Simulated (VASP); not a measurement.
Input:

```
Tc
1.0
    1.37608    -2.38343     0.00000
    1.37608     2.38343     0.00000
    0.00000     0.00000     4.39724
Tc
2
Direct
  0.33333   0.66667   0.25000
  0.66667   0.33333   0.75000
```

Computed with optB88-vdW, VASP's PBE PAW potentials (set 64) (plane waves; VASP). Settings: 520 eV cut-off, 17×17×9 Γ-centred mesh, tetrahedra with Blöchl corrections, potentials Tc_pv.

### Question
Tabulate the total density of states (states/eV per cell) against energy (eV; zero at the valence-band maximum or, without a gap, the Fermi level).

### Answer

| E (eV) | DOS (states/eV) |
|---|---|
| -9.98 | 0.00 |
| -9.74 | 0.00 |
| -9.50 | 0.00 |
| -9.26 | 0.00 |
| -9.02 | 0.00 |
| -8.90 | 0.00 |
| -8.66 | 0.00 |
| -8.42 | 0.00 |
| -8.18 | 0.00 |
| -7.94 | 0.00 |
| -7.70 | 0.00 |
| -7.46 | 0.00 |
| -7.22 | 0.00 |
| -6.98 | 0.05 |
| -6.74 | 0.08 |
| -6.62 | 0.09 |
| -6.38 | 0.12 |
| -6.14 | 0.15 |
| -5.90 | 0.18 |
| -5.66 | 0.23 |
| -5.42 | 0.45 |
| -5.18 | 1.53 |
| -4.94 | 2.60 |
| -4.70 | 2.84 |
| -4.46 | 3.26 |
| -4.34 | 2.85 |
| -4.10 | 2.35 |
| -3.86 | 1.74 |
| -3.62 | 2.51 |
| -3.38 | 2.94 |
| -3.14 | 2.08 |
| -2.90 | 2.75 |
| -2.66 | 2.95 |
| -2.42 | 1.33 |
| -2.18 | 1.16 |
| -2.06 | 2.45 |
| -1.82 | 3.70 |
| -1.58 | 2.67 |
| -1.34 | 2.95 |
| -1.10 | 3.43 |
| -0.86 | 2.71 |
| -0.62 | 3.19 |
| -0.38 | 2.99 |
| -0.14 | 2.16 |
| 0.10 | 1.88 |
| 0.22 | 1.84 |
| 0.46 | 1.81 |
| 0.70 | 1.64 |
| 0.94 | 1.57 |
| 1.18 | 1.51 |
| 1.42 | 1.61 |
| 1.66 | 1.49 |
| 1.90 | 1.73 |
| 2.14 | 2.24 |
| 2.38 | 2.53 |
| 2.50 | 2.89 |
| 2.74 | 3.31 |
| 2.98 | 3.51 |
The run held only 17 bands, so the table stops at 2.98 eV, and its uppermost rows may already lack states from higher bands.

Within 2 eV below the Fermi level the largest weight inside VASP's projection spheres is Tc d.

The compound is Tc in the hcp structure. It was relaxed first.
